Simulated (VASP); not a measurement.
## SiRu (space group Pm-3m): computed properties

Method: r2SCAN meta-GGA, VASP's PBE PAW potentials (set 64) (plane waves; VASP).

| Property | Value |
|---|---|
| space group | Pm-3m (221) |
| cell | a = 2.9145 Å, b = 2.9145 Å, c = 2.9145 Å, α = 90.00°, β = 90.00°, γ = 90.00° |
| volume per atom | 12.38 Å³/atom |
| band gap (over mesh and band path) | none (metal, semimetal or under 0.01 eV) |
| Hill bulk modulus | 2890 kbar |
| Hill shear modulus | 132 GPa |
| Poisson's ratio | 0.302 |
| band gap with spin-orbit coupling | none (metallic) |
| density | 8.66 g/cm³ |
| optical Γ-point spectrum | 244 (×3) cm⁻¹ |
| C11 | 557 GPa |
| C12 | 155 GPa |
| C44 | 98.4 GPa |

```cif
data_RuSi
_chemical_formula_sum 'Si1 Ru1'
_space_group_name_H-M_alt 'P 1'
_space_group_IT_number 1
_cell_length_a 2.91451
_cell_length_b 2.91451
_cell_length_c 2.91451
_cell_angle_alpha 90.000
_cell_angle_beta 90.000
_cell_angle_gamma 90.000
loop_
_space_group_symop_operation_xyz
  'x, y, z'
loop_
_atom_site_label
_atom_site_type_symbol
_atom_site_fract_x
_atom_site_fract_y
_atom_site_fract_z
_atom_site_occupancy
Si1 Si 0.50000 0.50000 0.50000 1
Ru1 Ru 0.00000 0.00000 0.00000 1
```

Finite-difference elastic constants of metals are sensitive to mesh and smearing; shear constants can be off by tens of GPa.

The structure comes from a computed database's SiRu entry (Pm-3m); how it stands against other phases isn't given here. It was relaxed first. Symmetry was kept, so distortions that lower it aren't found.
